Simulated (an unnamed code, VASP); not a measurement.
**GaAs: VASP beside the unnamed code**

Aim: how closely do two programs agree when they are given the same cell, functional and k mesh? Of the first pair: The structure shown is the end of the unnamed-code relaxation below.

Program: the unnamed code. Level of theory: plane waves, with VASP 6.6.1 beside it; PBEsol. Results are calculated unless marked as measured.

### Step 1. The structure

The cell holds 2 atoms: 1 Ga and 1 As. Cell: a = 3.991 Å, b = 3.991 Å, c = 24.900 Å, α = 90.0°, β = 90.0°, γ = 120.0°. Vacuum lies along c.

### Step 2. The unnamed code: relaxation, PBEsol

The unnamed code runs on its PAW soft_1 files.

This run makes the geometry at which the two programs are then compared.

Contents of input.yaml:

```yaml
crystal:
  lattice:
    - [3.9909773908, 0.0, 0.0]
    - [-1.9954886954, 3.4562878063, 0.0]
    - [0.0, 0.0, 24.9]
  atoms:
    - { symbol: Ga, position: [0.3333333333, 0.6666666667, 0.4128351893] }
    - { symbol: As, position: [0.6666666667, 0.3333333333, 0.3903776621] }
  periodic: [true, true, false]
kpoints:
  mp_grid: { grid: [9, 9, 1] }
hamiltonian:
  xc: pbesol
  pseudopotentials: { kind: paw, paw: { folder: soft_1 }, xc_functional: pbe }
scf:
  occupations: { method: fixed }
output:
  forces: true
  stress: true
  eigenvalues: true
  write_density: true
  write_potential: true
  elf: true
  volumetric_format: npy
relax:
  adjacent_minimum: "off"
  f_tol: 0.001
  max_steps: 60
  cell: { stress_2d_tol: 0.002 }
```

Launch:

```console
> dft run input.yaml --threads 4 --pin off --max-ram 16384MiB --backend cpu --events-out ev --progress --plain --runs-dir out
```

Numbers of over 12 decimals in the logs are rounded to 6 here.

What it wrote:

```text
Engine: dft, aarch64-unknown-linux-gnu
Pseudopotentials: kind: paw
Pseudopotential: Ga, paw, valence charge 13, recommended cutoff 420 eV (normal), soft_1/Ga.paw
Pseudopotential: As, paw, valence charge 15, recommended cutoff 420 eV (normal), soft_1/As.paw
Functional definition: PBEsol
  exchange = pbesol_x
  correlation = pbesol_c
Crystal: 2 atoms, lattice volume = 343.470 Å³
Basis set: ecut = 420 eV, 6779 PW (Γ), exchange–correlation on 54×54×360 points (8 copies of the dense FFT grid, shifted against one another)
Bands: 18, of which v1, the nominal top of the filled ones, is band 14 counted from 1 (13 counted from 0)
Symmetry: 6 space group operations
Space group: P3m1 (ITA 156), of the structure as read, at distance tolerance 7.0e-5 Å
k-points: 12 of 81 (time reversal used)
Non-local potential: Ga, projectors of the file, l = 0: 2, l = 1: 2, l = 2: 3, l = 3: 1
Non-local potential: As, projectors of the file, l = 0: 2, l = 1: 2, l = 2: 3, l = 3: 1
PAW form: soft (Blöchl's): semilocal exchange-correlation on the pseudo side does not see the compensation charge
PAW frozen core: Ga, regenerated for the run's functional, and the local potential with it (the file was generated under x = pbe(κ = 0.804, μ = 0.219515), c = pbe(β = 0.066725))
PAW frozen core: As, regenerated for the run's functional, and the local potential with it (the file was generated under x = pbe(κ = 0.804, μ = 0.219515), c = pbe(β = 0.066725))
PAW one-centre angular grid: Ga, 590 points (default); XC on 64 Gauss nodes
PAW one-centre angular grid: As, 590 points (default); XC on 64 Gauss nodes
Initial density: superposition of atomic densities (neutral atoms: chi_scale 0, normalization atom)
Initial wavefunctions: pseudopotential atomic-orbital guess
Functional: x = pbesol(κ = 0.804, μ = 0.123457), c = pbesol(β = 0.046)
SCF iter   1: F=—  HF=-8556.208377 eV  |F-HF|=—  |Δ(HF+E_count)|=         —  Δρ=1.44e-2  dr2=1.20e0  ethr=3.10e-3  ⟨swp⟩=5.5  Hψ=1054  notcnv=0  defer=21
preconditioner: auto → none  [insulator: Δε(μ)=1.381 eV  Ē_g=14.392 eV  n_scr=14 (ndim 8)  ℏωp=8.5 eV  f_vac=0.792  ε∞_Penn≈1.3]
SCF iter   2: F=—  HF=-8556.056037 eV  |F-HF|=—  |Δ(HF+E_count)|=   1.52e-1  Δρ=8.37e-3  dr2=8.74e-1  ethr=3.10e-3  ⟨swp⟩=4.4  Hψ=530  notcnv=0  defer=23
SCF iter   3: F=—  HF=-8555.930843 eV  |F-HF|=—  |Δ(HF+E_count)|=   1.25e-1  Δρ=5.17e-3  dr2=2.16e-1  ethr=3.10e-3  ⟨swp⟩=3.6  Hψ=376  notcnv=0  defer=24
SCF iter   4: F=—  HF=-8555.898334 eV  |F-HF|=—  |Δ(HF+E_count)|=   3.25e-2  Δρ=2.18e-3  dr2=2.17e-2  ethr=7.72e-4  ⟨swp⟩=2.8  Hψ=356  notcnv=0  defer=24
SCF iter   5: F=—  HF=-8555.894129 eV  |F-HF|=—  |Δ(HF+E_count)|=   4.20e-3  Δρ=6.28e-4  dr2=8.30e-4  ethr=7.76e-5  ⟨swp⟩=3.2  Hψ=378  notcnv=0  defer=24
SCF iter   6: F=—  HF=-8555.894291 eV  |F-HF|=—  |Δ(HF+E_count)|=   1.62e-4  Δρ=1.62e-4  dr2=3.09e-5  ethr=2.96e-6  ⟨swp⟩=2.7  Hψ=460  notcnv=0  defer=24
SCF iter   7: F=—  HF=-8555.894308 eV  |F-HF|=—  |Δ(HF+E_count)|=   1.61e-5  Δρ=3.41e-5  dr2=2.17e-6  ethr=1.10e-7  ⟨swp⟩=2.5  Hψ=391  notcnv=0  defer=24
SCF iter   8: F=—  HF=-8555.894307 eV  |F-HF|=—  |Δ(HF+E_count)|=   1.04e-7  Δρ=5.85e-6  dr2=9.34e-8  ethr=3.57e-10  ⟨swp⟩=21.0  Hψ=2594  notcnv=0
iter 9 did not close the SCF: its close was put off until two iterations running show no level that it waits for move by more than its bar (scf_convergence_deferred on its scf_iter line)
SCF iter   9: F=-8555.894307 eV  HF=-8555.894307 eV  |F-HF|=1.79e-8  |Δ(HF+E_count)|=   4.87e-8  Δρ=2.09e-6  dr2=1.00e-8  ethr=3.33e-10  ⟨swp⟩=11.9  Hψ=1650  notcnv=0
SCF iter  10: F=-8555.894307 eV  HF=-8555.894307 eV  |F-HF|=8.79e-10  |Δ(HF+E_count)|=   6.08e-9  Δρ=5.17e-7  dr2=6.79e-10  ethr=3.58e-11  ⟨swp⟩=7.1  Hψ=1399  notcnv=0
SCF 1 converged in 10 iterations: F = -8555.894307 eV  dr2 = 6.79e-10
  greatest PAW one-centre occupation: 0.999 electrons in one spin orbital (limit 2), on the As atom at site 1 (counted from 0), in its partial waves of l = 2
relax step   1: F+E_penalty+E_count = -8555.89430742 eV  Δ(F+E_penalty+E_count) = +0.000e0 eV  max|allowed force component| = 7.729e-5 eV/Å  Δτ_max = 0.0000 Å  P = -0.002 N/m  Ω = 343.470 Å³  fix = [c, alpha, beta]  reactions: c +0.000 N/m  (10 SCF iters, dr2 threshold 1.00e-7 eV, accepted)
[...]
relax step   2: F+E_penalty+E_count = -8555.89430772 eV  Δ(F+E_penalty+E_count) = -3.043e-7 eV  max|allowed force component| = 7.859e-5 eV/Å  Δτ_max = 0.0000 Å  P = -0.001 N/m  Ω = 343.458 Å³  energy of the carried Pulay correction = +2.618e-7 eV  fix = [c, alpha, beta]  reactions: c -0.000 N/m  (5 SCF iters, dr2 threshold 1.04e-11 eV, accepted)
[...]
relax step   3: F+E_penalty+E_count = -8555.89430772 eV  Δ(F+E_penalty+E_count) = -2.547e-11 eV  max|allowed force component| = 7.853e-5 eV/Å  Δτ_max = 0.0000 Å  P = -0.001 N/m  Ω = 343.458 Å³  fix = [c, alpha, beta]  reactions: c -0.000 N/m  stress off target by 9.29e-4 N/m on what of the cell is left free  SCF on the basis re-selected at this cell (its energy is not comparable with the rows above)  (10 SCF iters)
basis re-selected at this cell: Δ(F+E_penalty+E_count) = -2.547e-11 eV, ΔP = -0.000 N/m vs the last step (what re-selecting the basis moved, of the pressure what is left beyond the Pulay correction that the steps carried, after the strain that the cell walked since its last selection, with what the two solves' SCF thresholds leave and, on support functions, any second-order correction that the steps lacked; it is no  [...]
SCF converged after 10 iterations
Free energy (F): -8555.894308 eV
Harris-Foulkes:  -8555.894308 eV  (|F-HF|=1.09e-11)
Internal energy: -8555.894308 eV  (E = F + TS)
E sigma→0 (E₀):  -8555.894308 eV
Fermi energy:    -5.256991 eV
--- Per-component energies (eV) ---
  E_band       = -671.523877
  E_kinetic    = 208.235053
  E_local      = -32247.444372  (includes V_loc(G=0)·N_el)
  E_nonlocal   = -485.563647
  E_hartree    = 16248.782011
  E_xc         = -131.820634
  E_vxc        = -128.303200  (∫ρ·V_xc dr)
  E_paw        = -3920.815000  (= ΣΔE_a)
  E_vpaw       = -516.011522  (= ΣTr[D̂ρ^β])
  E_aug_tail   = -0.000207  (compensation charges beyond the density's cutoff)
  E_ewald      = 11770.903079
  E_core_change = 1.829409  (= ΣΔE_core)
  E_smearing   = -0.000000  (= −TS)
  E_closure    = -0.000000  (closes the sum)
  Σ components = -8555.894308   (vs F -8555.894308, Δ=0.00e0)
--- Forces (eV/Å), atoms counted from 1 ---
  atom   1  Ga     0.00000000    -0.00000000    -0.00007851
  atom   2  As    -0.00000000    -0.00000000     0.00007855
  max |Σ_I F_I| component: 4.02e-8 eV/Å
--- 2D stress c σ (N/m, compression-positive) ---
       -0.000929      -0.000000       0.000000
       -0.000000      -0.000929      -0.000000
        0.000000      -0.000000      -0.000000
  P = ½ c Tr σ = -0.0009 N/m
--- Band table (eV; the first three rows and the last of 12) ---
  k-point 0: bands = [... 10 lower, -16.5352, -7.7706, -5.3704, -5.3704, -3.9828, -1.7371 (-1.7371°), -0.1935, -0.1916]
  k-point 1: bands = [... 10 lower, -16.4157, -7.8348, -6.4668, -5.6133, -2.9743, -1.6007 (-1.6008°), -0.3537, -0.0361]
  k-point 2: bands = [... 10 lower, -16.0713, -8.8159, -6.8369, -6.1140, -2.5786, -1.6032 (-1.6032°), 0.0733, 0.4186]
  k-point 11: bands = [... 10 lower, -14.7504, -11.3049, -8.5712, -5.2570, -3.4102, 0.2052, 1.4116, 2.1068]
  ° read free of the cell's end (the report's vacuum.weakly_bound_levels)
--- Relaxed structure (2 steps of the walk, 2 accepted, 1 SCFs on fresh bases) ---
  F+E_penalty+E_count = -8555.89430772 eV   max|allowed force component| = 7.853e-5 eV/Å   (the final SCF, on the basis selected at the relaxed cell)
  cell:  # Å, volume = 343.4581 Å³
    - [3.990910, 0, 0]
    - [-1.995455, 3.456229, 0]
    - [0, 0, 24.9]
  atoms:
    - { symbol: Ga, position: [0.333333, 0.666667, 0.412836] }
    - { symbol: As, position: [0.666667, 0.333333, 0.390377] }
```

The job ended after 8.8 s (4 threads of Arm Neoverse V1, shared host; peak memory 0.6 GiB).

### Step 3. VASP: single point, PBEsol, relaxed cell, pair 1

The same cell, functional and mesh now go to VASP, with its own data sets.

Lines of VASP's logs that name or quote its potential files are left out.

Contents of INCAR:

```
SYSTEM = GaAs
PREC = Accurate
ENCUT = 400
EDIFF = 1E-06
NELM = 120
ISMEAR = 0
SIGMA = 0.01
LREAL = .FALSE.
ALGO = Normal
GGA = PS
NBANDS = 15
LORBIT = 11
LWAVE = .FALSE.
LCHARG = .FALSE.
ISIF = 2
LDIPOL = .TRUE.
IDIPOL = 3
DIPOL = 0.5 0.5 0.402
LVHAR = .TRUE.
LASPH = .TRUE.
GGA_COMPAT = .FALSE.
EFERMI = MIDGAP
NELMDL = -8
KPAR = 2
```

Contents of POSCAR:

```
GaAs
1.0
    3.9909098697      0.0000000000      0.0000000000
   -1.9954549348      3.4562293313      0.0000000000
    0.0000000000      0.0000000000     24.9000000000
Ga As
1 1
Direct
    0.3333333333      0.6666666667      0.4128359715
    0.6666666667      0.3333333333      0.3903768799
```

Contents of KPOINTS:

```
Automatic mesh
0
Gamma
9 9 1
0 0 0
```

The projector-augmented-wave data sets are Ga_d and As (PBE family, release 64).

Launch:

```console
> mpirun -np 2 vasp_std
```

What it wrote:

```text
[banner, memory and clock lines left out]
running    2 mpi-ranks, on    1 nodes
 distrk:  each k-point on    1 cores,    2 groups
 distr:  one band on    1 cores,    1 groups

 POSCAR found type information on POSCAR GaAs
 POSCAR found :  2 types and       2 ions
|                                                                             |
|               ----> ADVICE to this user running VASP <----                  |
|                                                                             |
|     You enforced a specific xc type in the INCAR file but a different       |
|     [... a line on the potential file left out ...]
|     I HOPE YOU KNOW WHAT YOU ARE DOING!                                     |
|                                                                             |

 LDA part: xc-table for (Slater+PW92), standard interpolation
 POSCAR, INCAR and KPOINTS ok, starting setup
 FFT: planning ... GRIDC
 FFT: planning ... GRID_SOFT
 FFT: planning ... GRID
 WAVECAR not read
 entering main loop
       N       E                     dE             d eps       ncg     rms          rms(c)
DAV:   1     0.693737684502E+02    0.69374E+02   -0.64059E+03   456   0.712E+02
DAV:   2    -0.176675055194E+01   -0.71141E+02   -0.69485E+02   437   0.163E+02
DAV:   3    -0.822378326153E+01   -0.64570E+01   -0.64262E+01   487   0.511E+01
DAV:   4    -0.847497882485E+01   -0.25120E+00   -0.25097E+00   456   0.111E+01
DAV:   5    -0.848091498808E+01   -0.59362E-02   -0.59359E-02   528   0.144E+00
DAV:   6    -0.848096542402E+01   -0.50436E-04   -0.50396E-04   491   0.153E-01
DAV:   7    -0.848096640647E+01   -0.98246E-06   -0.98245E-06   506   0.218E-02
DAV:   8    -0.848096641743E+01   -0.10958E-07   -0.10873E-07   383   0.284E-03    0.316E+00
DAV:   9    -0.817485605064E+01    0.30611E+00   -0.60984E-01   574   0.112E+01    0.182E+00
DAV:  10    -0.812314904615E+01    0.51707E-01   -0.16576E-01   479   0.285E+00    0.538E-01
DAV:  11    -0.811676070477E+01    0.63883E-02   -0.23218E-02   465   0.167E+00    0.200E-01
DAV:  12    -0.811502379690E+01    0.17369E-02   -0.37822E-03   494   0.516E-01    0.888E-02
DAV:  13    -0.811489219549E+01    0.13160E-03   -0.47793E-04   479   0.198E-01    0.507E-02
DAV:  14    -0.811458339346E+01    0.30880E-03   -0.83492E-04   451   0.166E-01    0.253E-02
DAV:  15    -0.811465035824E+01   -0.66965E-04   -0.16790E-04   486   0.781E-02    0.162E-02
DAV:  16    -0.811474334937E+01   -0.92991E-04   -0.16990E-04   458   0.541E-02    0.105E-02
DAV:  17    -0.811500885219E+01   -0.26550E-03   -0.44561E-05   423   0.317E-02    0.527E-03
DAV:  18    -0.811518367081E+01   -0.17482E-03   -0.22587E-05   430   0.175E-02    0.440E-03
DAV:  19    -0.811530499700E+01   -0.12133E-03   -0.61297E-06   367   0.113E-02    0.176E-03
DAV:  20    -0.811538417374E+01   -0.79177E-04   -0.57983E-06   353   0.769E-03    0.118E-03
DAV:  21    -0.811540484923E+01   -0.20675E-04   -0.11466E-06   394   0.495E-03    0.813E-04
DAV:  22    -0.811541189464E+01   -0.70454E-05   -0.22996E-07   341   0.251E-03    0.339E-04
DAV:  23    -0.811541524815E+01   -0.33535E-05   -0.13479E-07   341   0.144E-03    0.913E-05
DAV:  24    -0.811541592548E+01   -0.67733E-06   -0.11354E-08   362   0.683E-04
   1 F= -.81154159E+01 E0= -.81154159E+01  d E =0.000000E+00
```

OUTCAR, selected parts (step 3):

```text
ion  position               nearest neighbor table
   1  0.333  0.667  0.413-   2 2.37   2 2.37   2 2.37
   2  0.667  0.333  0.390-   1 2.37   1 2.37   1 2.37

  LATTYP: Found a hexagonal cell.
 ALAT       =     3.9909098697
 C/A-ratio  =     6.2391787369

 Subroutine GETGRP returns: Found  6 space group operations
 (whereof  6 operations were pure point group operations)

The static configuration has the point symmetry C_3v.

 Found     12 irreducible k-points:

   k-points           NKPTS =     12   k-points in BZ     NKDIM =     12   number of bands    NBANDS=     15

   dimension x,y,z NGX =    28 NGY =   28 NGZ =  162
   dimension x,y,z NGXF=    56 NGYF=   56 NGZF=  324

   ENCUT  =  400.0 eV  29.40 Ry    5.42 a.u.   6.51  6.51 40.61*2*pi/ulx,y,z

   NELECT =      18.0000    total number of electrons

 k-points in reciprocal lattice and weights: Automatic mesh
   0.00000000  0.00000000  0.00000000       0.012
   0.11111111  0.00000000  0.00000000       0.074
   0.22222222  0.00000000  0.00000000       0.074
   0.33333333  0.00000000  0.00000000       0.074
   0.44444444  0.00000000  0.00000000       0.074
   0.11111111  0.11111111  0.00000000       0.074
   0.22222222  0.11111111  0.00000000       0.148
   0.33333333  0.11111111  0.00000000       0.148
   0.44444444  0.11111111  0.00000000       0.074
   0.22222222  0.22222222  0.00000000       0.074
   0.33333333  0.22222222  0.00000000       0.148
   0.33333333  0.33333333  0.00000000       0.025

 dipolmoment           0.000000      0.000000     -0.055391 electrons x Angstroem

 average (electrostatic) potential at core
       1 -73.7856       2 -57.5045

 E-fermi :  -3.4986

 k-point     1 :       0.0000    0.0000    0.0000
  band No.  band energies     occupation
    ...
      5     -18.4425      2.00000
      6     -15.4143      2.00000
      7      -6.6480      2.00000
      8      -4.2521      2.00000
      9      -4.2521      2.00000
     10      -2.8645      0.00000
     11      -0.6173      0.00000
     12       0.8494      0.00000
     13       0.9197      0.00000
     14       0.9197      0.00000
    ...

 k-point     2 :       0.1111    0.0000    0.0000
  band No.  band energies     occupation
    ...
      5     -18.4397      2.00000
      6     -15.2945      2.00000
      7      -6.7112      2.00000
      8      -5.3527      2.00000
      9      -4.4956      2.00000
     10      -1.8540      0.00000
     11      -0.4810      0.00000
     12       0.7601      0.00000
     13       1.0059      0.00000
     14       1.3148      0.00000
    ...

 k-point     3 :       0.2222    0.0000    0.0000
  band No.  band energies     occupation
    ...
      5     -18.4314      2.00000
      6     -14.9491      2.00000
      7      -7.6981      2.00000
      8      -5.7200      2.00000
      9      -4.9973      2.00000
     10      -1.4605      0.00000
     11      -0.4844      0.00000
     12       1.1891      0.00000
     13       1.4925      0.00000
     14       1.7717      0.00000
    ...

  Total       -0.0173416     -0.0173416     -0.0571760     -0.0000000      0.0000000      0.0000000
  in kB       -0.0808959     -0.0808959     -0.2667170     -0.0000000      0.0000000      0.0000000
  external PRESSURE =      -0.1428363 kB  Pullay stress =       0.0000000 kB

  energy-cutoff  :      400.00
  volume of cell :      343.46
      direct lattice vectors                 reciprocal lattice vectors
     3.990909870  0.000000000  0.000000000     0.250569427  0.144666326  0.000000000
    -1.995454935  3.456229331  0.000000000     0.000000000  0.289332652  0.000000000
     0.000000000  0.000000000 24.900000000     0.000000000  0.000000000  0.040160643

 POSITION                                       TOTAL-FORCE (eV/Angst)
 -----------------------------------------------------------------------------------
     -0.00000      2.30415     10.27962         0.000000     -0.000000      0.006604
      1.99545      1.15208      9.72038        -0.000000      0.000000     -0.006604
 -----------------------------------------------------------------------------------
    total drift:                                0.000002     -0.000002      0.000790

  FREE ENERGIE OF THE ION-ELECTRON SYSTEM (eV)
  ---------------------------------------------------
  free  energy   TOTEN  =        -8.1154159255 eV

  energy  without entropy=       -8.1154159255  energy(sigma->0) =       -8.11541593

 vacuum level on the upper side and lower side of the slab         0.757         1.484

 total charge
# of ion       s       p       d       tot
------------------------------------------
    1        0.936   0.746   9.981  11.662
    2        1.233   1.554   0.027   2.814
--------------------------------------------------
tot          2.168   2.299  10.008  14.476

[... 3 further parts left out ...]
```

The run ends at a pressure of -0.01 GPa, with forces up to 0.0066 eV/Å.

### Step 4. Comparison

Known differences besides the potentials themselves: fixed occupations in the unnamed code, narrow Gaussian smearing in VASP; the unnamed code cuts the interaction across the vacuum, VASP repeats the sheet with a dipole correction (LDIPOL); the data sets hold 28 valence electrons in the unnamed code (on its PAW soft_1 files) and 18 in VASP; the cutoff is 420 eV in the unnamed code and 400 eV in VASP; the unnamed code makes its cores anew for this functional, VASP keeps those of its PBE data sets. Total energies have different zeros and are not compared.

Both answers:

```csv
quantity,unnamed code,VASP,difference
gap on the k mesh (eV),1.274,1.268,+0.006
```

The largest component of a force difference here is 7 meV/Å. A gap on the mesh is an upper bound, since the band edges may lie between its points. Where the cell holds vacuum, a pressure given here is an average over it and none of the material.

### Step 5. The unnamed code: relaxation, PBEsol

The two programs are compared at the cell with which this relaxation starts, whose forces are those of its first step.

The structure compared here is the start of the unnamed-code relaxation; VASP solves that cell, so the two are compared at the walk's first step.

input.yaml, the sections that differ from step 2:

```yaml
crystal:
  lattice:
    - [4.05, 0.0, 0.0]
    - [-2.025, 3.5074, 0.0]
    - [0.0, 0.0, 20.0]
  atoms:
    - { symbol: Ga, position: [0.333333, 0.666667, 0.51375] }
    - { symbol: As, position: [0.666667, 0.333333, 0.48625] }
  periodic: [true, true, false]
scf:
  occupations: { method: gaussian, width: 0.02 }
relax:
  adjacent_minimum: "off"
  f_tol: 0.005
  max_steps: 80
  cell: { stress_2d_tol: 0.02 }
# kpoints, hamiltonian, output: as in step 2
```

Launch:

```console
> dft run input.yaml --threads 4 --pin off --max-ram 16384MiB --backend cpu --events-out ev --progress --plain --runs-dir out
```

What it wrote:

```text
[...]
° read free of the cell's end (the report's vacuum.weakly_bound_levels)
--- Relaxed structure (4 steps of the walk, 4 accepted, 1 SCFs on fresh bases) ---
[...]
cell:  # Å, volume = 343.4698 Å³
    - [3.990977, 0.0, 0]
    - [-1.995489, 3.456288, 0]
    - [0, 0, 24.900000]
  atoms:
    - { symbol: Ga, position: [0.333333, 0.666667, 0.412835] }
    - { symbol: As, position: [0.666667, 0.333333, 0.390378] }
[key lines of the parts left out:]
SCF converged after 7 iterations
Free energy (F): -8555.894307 eV
Fermi energy:    -4.620002 eV
P = ½ c Tr σ = -0.0022 N/m
```

Wall time 13 s (4 threads of Arm Neoverse V1, shared host); peak memory 0.64 GiB.

[end of part 1 of 2]

[Lines on the potential files, build, host, timing and source positions are cut from VASP's logs without a mark.]

[Logs are printed without paths, hosts, clocks, repeated set-up lines and the standing remarks that a program may print on its own settings, such as how far it seeks lower states.]

[Hosts, paths, dates, database ids (printed as entryN), source tags and the programs' standing remarks are cut or masked in the printed files.]

[VASP runs that did not converge can be left out without a line of their own.]
